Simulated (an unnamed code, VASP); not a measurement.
## Ga2S3: VASP beside the unnamed code

Aim: how closely do two programs agree when they are given the same cell, functional and k mesh? The cell is taken from a series of runs on this material, whose earlier steps may have relaxed, scaled, displaced or heated it; both programs get it as it stands.

Method: plane waves, with VASP 6.6.1 beside it; PBE, in the unnamed code.

## (1) Set-up

The cell holds 5 atoms: 3 S and 2 Ga. Its edges and angles: a = 3.646 Å, b = 3.646 Å, c = 35.100 Å, α = 90.0°, β = 90.0°, γ = 120.0°. Vacuum lies along c.

## (2) the unnamed code: single point, PBE

The unnamed code runs on its PAW soft_1 files.

With cell and atoms fixed, the geometry can't cause a difference; cores, projectors, grids and the points listed under the comparison can.

Input file input.yaml:

```yaml
crystal:
  lattice:
    - [3.6458057, 0.0, 0.0]
    - [-1.82290285, 3.1573603534, 0.0]
    - [0.0, 0.0, 35.1]
  atoms:
    - { symbol: S, position: [0.0, 0.0, 0.5847783428] }
    - { symbol: Ga, position: [0.3333333333, 0.6666666667, 0.5548184617] }
    - { symbol: S, position: [0.3333333333, 0.6666666667, 0.4916661319] }
    - { symbol: Ga, position: [0.6666666667, 0.3333333333, 0.4476090537] }
    - { symbol: S, position: [0.0, 0.0, 0.4152216572] }
  periodic: [true, true, false]
kpoints:
  mp_grid: { grid: [18, 18, 1] }
hamiltonian:
  xc: pbe
  pseudopotentials: { kind: paw, paw: { folder: soft_1 } }
scf:
  occupations: { method: fixed }
  n_extra_bands: 38
output:
  optics: { e_range: [0, 12], de: 0.05, sigma: 0.1 }
```

Launch:

```console
$ dft run input.yaml --threads 4 --pin off --max-ram 17510MiB --backend cpu --events-out ev --progress --plain --runs-dir out
```

Numbers of over 12 decimals in the logs are rounded to 6 here.

Output:

```text
scf.n_extra_bands = 38 over 22 filled bands (N_el = 44.0): the run solves 60 bands
Engine: dft, aarch64-unknown-linux-gnu
Pseudopotentials: kind: paw
Pseudopotential: S, paw, valence charge 6, recommended cutoff 420 eV (normal), soft_1/S.paw
Pseudopotential: Ga, paw, valence charge 13, recommended cutoff 420 eV (normal), soft_1/Ga.paw
Functional definition: PBE
  parameter kappa = 0.804
  parameter beta = 0.066725
  exchange = pbe_x(kappa = kappa, mu = beta*pi^2/3)
  correlation = pbe_c(beta = beta)
Crystal: 5 atoms, lattice volume = 404.040 Å³
Basis set: ecut = 420 eV, 7797 PW (Γ)
Bands: 60, of which v1, the nominal top of the filled ones, is band 22 counted from 1 (21 counted from 0)
Symmetry: 6 space group operations
Space group: P3m1 (ITA 156), of the structure as read, at distance tolerance 7.4e-5 Å
k-points: 37 of 324 (time reversal used)
Non-local potential: S, projectors of the file, l = 0: 2, l = 1: 2, l = 2: 1
Non-local potential: Ga, projectors of the file, l = 0: 2, l = 1: 2, l = 2: 3, l = 3: 1
PAW form: soft (Blöchl's): semilocal exchange-correlation on the pseudo side does not see the compensation charge
PAW one-centre angular grid: S, 110 points (default); XC on 64 Gauss nodes
PAW one-centre angular grid: Ga, 590 points (default); XC on 64 Gauss nodes
Initial density: superposition of atomic densities (neutral atoms: chi_scale 0, normalization atom)
Initial wavefunctions: pseudopotential atomic-orbital guess
Functional: x = pbe(κ = 0.804, μ = 0.219515), c = pbe(β = 0.066725)
SCF iter   1: F=—  HF=-10276.102574 eV  |F-HF|=—  |Δ(HF+E_count)|=         —  Δρ=2.51e-2  dr2=3.48e0  ethr=3.10e-3  ⟨swp⟩=6.2  Hψ=8814  notcnv=0  defer=1332
preconditioner: auto → Resta (q_TF=auto, 1.885 Å⁻¹)  ε∞=1.4  [insulator: Δε(μ)=2.481 eV  Ē_g=20.452 eV  n_scr=20 (ndim 8)  ℏωp=12.3 eV  f_vac=0.721  ε∞_Penn≈1.4  vacuum switching on, ρ_ref=3.0e-2 e/Å³]
SCF iter   2: F=—  HF=-10275.775859 eV  |F-HF|=—  |Δ(HF+E_count)|=   3.27e-1  Δρ=1.42e-2  dr2=7.31e0  ethr=3.10e-3  ⟨swp⟩=5.0  Hψ=4301  notcnv=0  defer=1325
SCF iter   3: F=—  HF=-10275.823874 eV  |F-HF|=—  |Δ(HF+E_count)|=   4.80e-2  Δρ=1.24e-2  dr2=5.18e0  ethr=3.10e-3  ⟨swp⟩=4.1  Hψ=3390  notcnv=0  defer=1330
SCF iter   4: F=—  HF=-10275.389115 eV  |F-HF|=—  |Δ(HF+E_count)|=   4.35e-1  Δρ=7.69e-3  dr2=1.33e0  ethr=3.10e-3  ⟨swp⟩=2.1  Hψ=2623  notcnv=0  defer=1330
SCF iter   5: F=—  HF=-10275.257228 eV  |F-HF|=—  |Δ(HF+E_count)|=   1.32e-1  Δρ=1.98e-3  dr2=7.76e-2  ethr=3.01e-3  ⟨swp⟩=2.1  Hψ=1912  notcnv=0  defer=1330
SCF iter   6: F=—  HF=-10275.251089 eV  |F-HF|=—  |Δ(HF+E_count)|=   6.14e-3  Δρ=7.19e-4  dr2=6.39e-3  ethr=1.76e-4  ⟨swp⟩=3.9  Hψ=2656  notcnv=0  defer=1332
SCF iter   7: F=—  HF=-10275.250180 eV  |F-HF|=—  |Δ(HF+E_count)|=   9.09e-4  Δρ=3.60e-4  dr2=1.44e-3  ethr=1.45e-5  ⟨swp⟩=2.8  Hψ=2511  notcnv=0  defer=1332
SCF iter   8: F=—  HF=-10275.249989 eV  |F-HF|=—  |Δ(HF+E_count)|=   1.91e-4  Δρ=9.82e-5  dr2=6.39e-5  ethr=3.28e-6  ⟨swp⟩=2.5  Hψ=1719  notcnv=0  defer=1332
SCF iter   9: F=—  HF=-10275.249989 eV  |F-HF|=—  |Δ(HF+E_count)|=   4.12e-7  Δρ=3.90e-5  dr2=1.65e-5  ethr=1.45e-7  ⟨swp⟩=3.0  Hψ=2095  notcnv=0  defer=1332
SCF iter  10: F=—  HF=-10275.249987 eV  |F-HF|=—  |Δ(HF+E_count)|=   2.12e-6  Δρ=1.57e-5  dr2=2.54e-6  ethr=3.75e-8  ⟨swp⟩=2.4  Hψ=1961  notcnv=0  defer=1328
SCF iter  11: F=—  HF=-10275.250015 eV  |F-HF|=—  |Δ(HF+E_count)|=   2.81e-5  Δρ=5.32e-6  dr2=7.88e-8  ethr=5.77e-9  ⟨swp⟩=2.4  Hψ=2942  notcnv=0  defer=1326
SCF iter  12: F=—  HF=-10275.250015 eV  |F-HF|=—  |Δ(HF+E_count)|=   8.64e-8  Δρ=1.75e-6  dr2=6.74e-8  ethr=1.79e-10  ⟨swp⟩=3.1  Hψ=2366  notcnv=0  defer=1326
SCF iter  13: F=—  HF=-10275.250015 eV  |F-HF|=—  |Δ(HF+E_count)|=  6.38e-10  Δρ=6.00e-7  dr2=2.67e-9  ethr=1.53e-10  ⟨swp⟩=2.3  Hψ=1559  notcnv=0  defer=1325
SCF iter  14: F=—  HF=-10275.250015 eV  |F-HF|=—  |Δ(HF+E_count)|=  8.48e-10  Δρ=3.28e-7  dr2=8.97e-10  ethr=6.06e-12  ⟨swp⟩=2.8  Hψ=1910  notcnv=0  defer=1322
SCF iter  15: F=—  HF=-10275.250015 eV  |F-HF|=—  |Δ(HF+E_count)|=  1.06e-10  Δρ=1.13e-7  dr2=5.04e-11  ethr=2.04e-12  ⟨swp⟩=2.6  Hψ=2009  notcnv=0  defer=1321
SCF iter  16: F=—  HF=-10275.250015 eV  |F-HF|=—  |Δ(HF+E_count)|=  3.64e-11  Δρ=2.65e-8  dr2=1.01e-11  ethr=1.00e-12  ⟨swp⟩=29.9  Hψ=31443  notcnv=0
SCF iter  17: F=-10275.250015 eV  HF=-10275.250015 eV  |F-HF|=4.73e-11  |Δ(HF+E_count)|=  2.55e-11  Δρ=1.20e-8  dr2=6.47e-13  ethr=1.00e-12  ⟨swp⟩=2.0  Hψ=3046  notcnv=0
SCF 1 converged in 17 iterations: F = -10275.250015 eV  dr2 = 6.47e-13
  greatest PAW one-centre occupation: 0.996 electrons in one spin orbital (limit 2), on the Ga atom at site 3 (counted from 0), in its partial waves of l = 2
Optics k sum: 0 of 37 k-points
Optics k sum: 2 of 37 k-points
[...]
Optics k sum: 37 of 37 k-points
NSCF: frozen V_eff on 1 k-points
NSCF: frozen V_eff on 1 k-points
[...]
SCF converged after 17 iterations
Free energy (F): -10275.250015 eV
Harris-Foulkes:  -10275.250015 eV  (|F-HF|=4.73e-11)
Internal energy: -10275.250015 eV  (E = F + TS)
E sigma→0 (E₀):  -10275.250015 eV
Fermi energy:    -6.123948 eV
--- Per-component energies (eV) ---
  E_band       = -684.436948
  E_kinetic    = 537.894878
  E_local      = -98898.390421  (includes V_loc(G=0)·N_el)
  E_nonlocal   = -78.556675
  E_hartree    = 49482.602174
  E_xc         = -390.820556
  E_vxc        = -356.877015  (∫ρ·V_xc dr)
  E_paw        = -5814.774461  (= ΣΔE_a)
  E_vpaw       = -853.711683  (= ΣTr[D̂ρ^β])
  E_aug_tail   = -0.000422  (compensation charges beyond the density's cutoff)
  E_ewald      = 44886.795469
  E_smearing   = -0.000000  (= −TS)
  E_closure    = 0.000000  (closes the sum)
  Σ components = -10275.250015   (vs F -10275.250015, Δ=0.00e0)
--- Band table (eV; the first three rows and the last of 37) ---
  k-point 0: bands = [... 18 lower, -6.4524, -6.4524, -6.3211, -6.3211, -4.4772, -3.2091, -1.6464 (-1.6464°), -1.1260 (-1.1301°), ... 34 higher]
  k-point 1: bands = [... 18 lower, -6.7604, -6.6148, -6.3612, -6.2214, -4.2845, -3.0472, -1.4981 (-1.4982°), -1.3150 (-1.3152°), ... 34 higher]
  k-point 2: bands = [... 18 lower, -7.0850, -6.8700, -6.6025, -6.1426, -3.8835, -2.7659, -1.6396 (-1.6397°), -1.0639 (-1.0640°), ... 34 higher]
  k-point 36: bands = [... 18 lower, -8.7561, -8.4600, -7.9735, -6.4681, -3.5390, -2.8352, -1.3650, -0.3755, ... 34 higher]
  ° read free of the cell's end (the report's vacuum.weakly_bound_levels)
```

It took 81 s on 4 threads of Arm Neoverse V2, shared host; peak memory 1.4 GiB.

## (3) VASP: single point, PBE

The same cell, functional and mesh now go to VASP, with its own data sets.

Lines of VASP's logs that name or quote its potential files are left out.

Input file INCAR:

```
SYSTEM = Ga2S3
PREC = Accurate
ENCUT = 400
EDIFF = 1E-06
NELM = 120
ISMEAR = 0
SIGMA = 0.01
LREAL = .FALSE.
ALGO = Normal
GGA = PE
NBANDS = 28
LORBIT = 11
LWAVE = .FALSE.
LCHARG = .FALSE.
ISIF = 2
LDIPOL = .TRUE.
IDIPOL = 3
DIPOL = 0.5 0.5 0.499
LVHAR = .TRUE.
LASPH = .TRUE.
GGA_COMPAT = .FALSE.
EFERMI = MIDGAP
NELMDL = -8
KPAR = 2
```

Input file POSCAR:

```
Ga2S3
1.0
    3.6458057000      0.0000000000      0.0000000000
   -1.8229028500      3.1573603534      0.0000000000
    0.0000000000      0.0000000000     35.1000000000
S Ga
3 2
Direct
    0.0000000000      0.0000000000      0.5847783428
    0.3333333333      0.6666666667      0.4916661319
    0.0000000000      0.0000000000      0.4152216572
    0.3333333333      0.6666666667      0.5548184617
    0.6666666667      0.3333333333      0.4476090537
```

Input file KPOINTS:

```
Automatic mesh
0
Gamma
18 18 1
0 0 0
```

PAW data sets: S and Ga_d (PBE family, release 64).

Launch:

```console
$ mpirun -np 2 vasp_std
```

Output:

```text
[banner, memory and clock lines left out]
running    2 mpi-ranks, on    1 nodes
 distrk:  each k-point on    1 cores,    2 groups
 distr:  one band on    1 cores,    1 groups

 POSCAR found type information on POSCAR S Ga
 POSCAR found :  2 types and       5 ions
 LDA part: xc-table for (Slater+PW92), standard interpolation
 POSCAR, INCAR and KPOINTS ok, starting setup
 FFT: planning ... GRIDC
 FFT: planning ... GRID_SOFT
 FFT: planning ... GRID
 WAVECAR not read
 entering main loop
       N       E                     dE             d eps       ncg     rms          rms(c)
DAV:   1     0.301827803617E+03    0.30183E+03   -0.16618E+04  2424   0.113E+03
DAV:   2     0.204149799344E+02   -0.28141E+03   -0.27511E+03  2816   0.267E+02
DAV:   3    -0.199655050282E+02   -0.40380E+02   -0.40135E+02  2636   0.107E+02
DAV:   4    -0.220569226565E+02   -0.20914E+01   -0.20861E+01  3112   0.278E+01
DAV:   5    -0.220863367823E+02   -0.29414E-01   -0.29397E-01  2868   0.325E+00
DAV:   6    -0.220872479216E+02   -0.91114E-03   -0.91106E-03  3168   0.583E-01
DAV:   7    -0.220872691309E+02   -0.21209E-04   -0.21208E-04  2884   0.833E-02
DAV:   8    -0.220872697747E+02   -0.64380E-06   -0.64376E-06  3096   0.144E-02    0.101E+01
DAV:   9    -0.211914508216E+02    0.89582E+00   -0.18789E+00  3256   0.307E+01    0.742E+00
DAV:  10    -0.211731703474E+02    0.18280E-01   -0.13215E+00  2840   0.852E+00    0.165E+00
DAV:  11    -0.211502782120E+02    0.22892E-01   -0.26069E-01  2684   0.583E+00    0.116E+00
DAV:  12    -0.211491230002E+02    0.11552E-02   -0.35932E-02  2728   0.125E+00    0.625E-01
DAV:  13    -0.211489751582E+02    0.14784E-03   -0.48813E-03  2676   0.602E-01    0.206E-01
DAV:  14    -0.211490071802E+02   -0.32022E-04   -0.90041E-04  2628   0.226E-01    0.544E-02
[...]
DAV:  20    -0.211493816229E+02   -0.60886E-04   -0.33552E-06  1972   0.580E-03    0.668E-03
DAV:  21    -0.211494084521E+02   -0.26829E-04   -0.69934E-07  2004   0.291E-03    0.310E-03
DAV:  22    -0.211494277781E+02   -0.19326E-04   -0.47050E-07  1840   0.405E-03    0.133E-03
DAV:  23    -0.211494372240E+02   -0.94459E-05   -0.10641E-07  1700   0.212E-03    0.867E-04
DAV:  24    -0.211494431926E+02   -0.59686E-05   -0.10457E-07  1728   0.180E-03    0.394E-04
DAV:  25    -0.211494448704E+02   -0.16778E-05   -0.31297E-08  1640   0.122E-03    0.427E-04
DAV:  26    -0.211494463482E+02   -0.14778E-05   -0.24502E-08  1492   0.725E-04    0.635E-05
DAV:  27    -0.211494466319E+02   -0.28377E-06   -0.63717E-09  1440   0.463E-04
   1 F= -.21149447E+02 E0= -.21149447E+02  d E =0.000000E+00
```

Hardware: 2 MPI ranks of AMD EPYC 9R45 (Zen 5), shared host.

OUTCAR, selected parts (step 3):

```text
ion  position               nearest neighbor table
   1  0.000  0.000  0.585-   4 2.35   4 2.35   4 2.35
   2  0.333  0.667  0.492-   4 2.22   5 2.61   5 2.61   5 2.61
   3  0.000  0.000  0.415-   5 2.39   5 2.39   5 2.39
   4  0.333  0.667  0.555-   2 2.22   1 2.35   1 2.35   1 2.35
   5  0.667  0.333  0.448-   3 2.39   3 2.39   3 2.39   2 2.61   2 2.61   2 2.61

  LATTYP: Found a hexagonal cell.
 ALAT       =     3.6458057000
 C/A-ratio  =     9.6275015424

 Subroutine GETGRP returns: Found  6 space group operations
 (whereof  6 operations were pure point group operations)

The static configuration has the point symmetry C_3v.

 Found     37 irreducible k-points:

   k-points           NKPTS =     37   k-points in BZ     NKDIM =     37   number of bands    NBANDS=     28

   dimension x,y,z NGX =    24 NGY =   24 NGZ =  240
   dimension x,y,z NGXF=    48 NGYF=   48 NGZF=  480

   ENCUT  =  400.0 eV  29.40 Ry    5.42 a.u.   5.95  5.95 57.24*2*pi/ulx,y,z

   NELECT =      44.0000    total number of electrons

 k-points in reciprocal lattice and weights: Automatic mesh
   0.00000000  0.00000000  0.00000000       0.003
   0.05555556  0.00000000  0.00000000       0.019
   0.11111111  0.00000000  0.00000000       0.019
   0.16666667  0.00000000  0.00000000       0.019
   0.22222222 -0.00000000  0.00000000       0.019
   0.27777778  0.00000000  0.00000000       0.019
   0.33333333  0.00000000  0.00000000       0.019
   0.38888889  0.00000000  0.00000000       0.019
   0.44444444 -0.00000000  0.00000000       0.019
[...]
0.33333333  0.27777778  0.00000000       0.037
   0.33333333  0.33333333  0.00000000       0.006

 dipolmoment           0.000000      0.000000     -0.088597 electrons x Angstroem

 average (electrostatic) potential at core
       1 -95.2761       2 -94.1591       3 -93.8763       4 -74.0802       5 -73.2006

 E-fermi :  -2.7763

 k-point     1 :       0.0000    0.0000    0.0000
  band No.  band energies     occupation
    ...
     18      -4.6315      2.00000
     19      -3.9274      2.00000
     20      -3.9274      2.00000
     21      -3.8023      2.00000
     22      -3.8023      2.00000
     23      -1.9493      0.00000
     24      -0.6854      0.00000
     25       0.8779      0.00000
     26       1.3892      0.00000
     27       1.4404      0.00000
    ...

 k-point     2 :       0.0556    0.0000    0.0000
  band No.  band energies     occupation
    ...
     18      -4.6494      2.00000
     19      -4.2367      2.00000
     20      -4.0918      2.00000
     21      -3.8412      2.00000
     22      -3.7007      2.00000
     23      -1.7571      0.00000
     24      -0.5243      0.00000
     25       1.0270      0.00000
     26       1.2140      0.00000
     27       1.5161      0.00000
    ...

 k-point     3 :       0.1111    0.0000    0.0000
  band No.  band energies     occupation
    ...
     18      -4.9655      2.00000
     19      -4.5671      2.00000
     20      -4.3474      2.00000
     21      -4.0831      2.00000
     22      -3.6217      2.00000
     23      -1.3569      0.00000
     24      -0.2441      0.00000
     25       0.8893      0.00000
     26       1.4635      0.00000
     27       1.6679      0.00000
    ...

  Total       -0.1375980     -0.1375980     -0.1264909      0.0000000      0.0000000      0.0000000
  in kB       -0.5456296     -0.5456296     -0.5015854      0.0000000      0.0000000      0.0000000
  external PRESSURE =      -0.5309482 kB  Pullay stress =       0.0000000 kB

  energy-cutoff  :      400.00
  volume of cell :      404.04
      direct lattice vectors                 reciprocal lattice vectors
     3.645805700  0.000000000  0.000000000     0.274287793  0.158360131  0.000000000
    -1.822902850  3.157360353  0.000000000     0.000000000  0.316720263  0.000000000
     0.000000000  0.000000000 35.100000000     0.000000000  0.000000000  0.028490028

 POSITION                                       TOTAL-FORCE (eV/Angst)
 -----------------------------------------------------------------------------------
      0.00000      0.00000     20.52572        -0.000000      0.000000      0.009610
     -0.00000      2.10491     17.25748         0.000000     -0.000000      0.033399
      0.00000      0.00000     14.57428        -0.000000     -0.000000     -0.007780
     -0.00000      2.10491     19.47413        -0.000000     -0.000000     -0.029275
      1.82290      1.05245     15.71108        -0.000000     -0.000000     -0.005953
 -----------------------------------------------------------------------------------
    total drift:                                0.000000     -0.000002      0.000883

  FREE ENERGIE OF THE ION-ELECTRON SYSTEM (eV)
  ---------------------------------------------------
  free  energy   TOTEN  =       -21.1494466319 eV

  energy  without entropy=      -21.1494466319  energy(sigma->0) =      -21.14944663

 vacuum level on the upper side and lower side of the slab         1.807         3.199

 total charge
# of ion       s       p       d       tot
------------------------------------------
    1        1.345   2.372   0.000   3.717
    2        1.346   2.387   0.000   3.732
    3        1.353   2.351   0.000   3.704
    4        0.831   0.755  10.051  11.637
    5        0.777   0.649  10.055  11.481
--------------------------------------------------
tot          5.652   8.514  20.105  34.271

[... 3 further parts left out ...]
```

## (4) Differences

Known differences besides the potentials themselves: fixed occupations in the unnamed code, narrow Gaussian smearing in VASP; the unnamed code cuts the interaction across the vacuum, VASP repeats the sheet with a dipole correction (LDIPOL); the cutoff is 420 eV in the unnamed code and 400 eV in VASP. Total energies have different zeros and are not compared.

Compared:

| quantity | unnamed code | VASP | difference |
| --- | --- | --- | --- |
| gap on the k mesh (eV) | 1.647 | 1.654 | -0.007 |

A gap on the mesh is an upper bound, since the band edges may lie between its points. Where the cell holds vacuum, a pressure given here is an average over it and none of the material.

## (5) What came out

```yaml
difference_in_gap_on_the_k_mesh_single_point_pbe: -0.0071 eV
```

In words: The difference in gap on the k mesh is -0.0071 eV (single point, PBE), within the 0.08 eV picked in this series as the mark of a large difference. How closely two codes agree says nothing of how well the functional describes the real material.

[Lines on the potential files, build, host, timing and source positions are cut from VASP's logs without a mark.]

[Logs are printed without paths, hosts, clocks, repeated set-up lines and the standing remarks that a program may print on its own settings, such as how far it seeks lower states.]

[Hosts, paths, dates, database ids (printed as entryN), source tags and the programs' standing remarks are cut or masked in the printed files.]

[VASP runs that did not converge can be left out without a line of their own.]
